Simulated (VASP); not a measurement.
A cell of BP (zinc blende) near equilibrium:

```
BP
1.0
    0.00000     2.27315     2.27315
    2.27315     0.00000     2.27315
    2.27315     2.27315     0.00000
B P
1 1
Cartesian
  0.00000   0.00000   0.00000
  1.13657   1.13657   1.13657
```

Method: PBE GGA, VASP's PBE PAW potentials (set 64) (plane waves; VASP).

```csv
run,ΔE (meV/atom),σxx,σyy,σzz,"largest shear component, with its sign (GPa)",gap (eV)
as it is,0.0,0.00,0.00,0.00,0.00,1.25
after one change,2.9,-3.96,-3.96,-1.38,0.00,1.13
```
Stress is in GPa, positive when the cell is compressed; gaps are those on the k-mesh, and 0.00 means metallic.

Problem. Which change was made?
A. biaxial strain of -0.5 % in the xz plane
B. shear strain γ_xz = +1.0 %
C. biaxial strain of +1.0 % in the xy plane
D. shear strain γ_yz = -0.5 % with the ions relaxed

Solution. C, biaxial strain of +1.0 % in the xy plane

The compound is BP in the zinc blende structure.
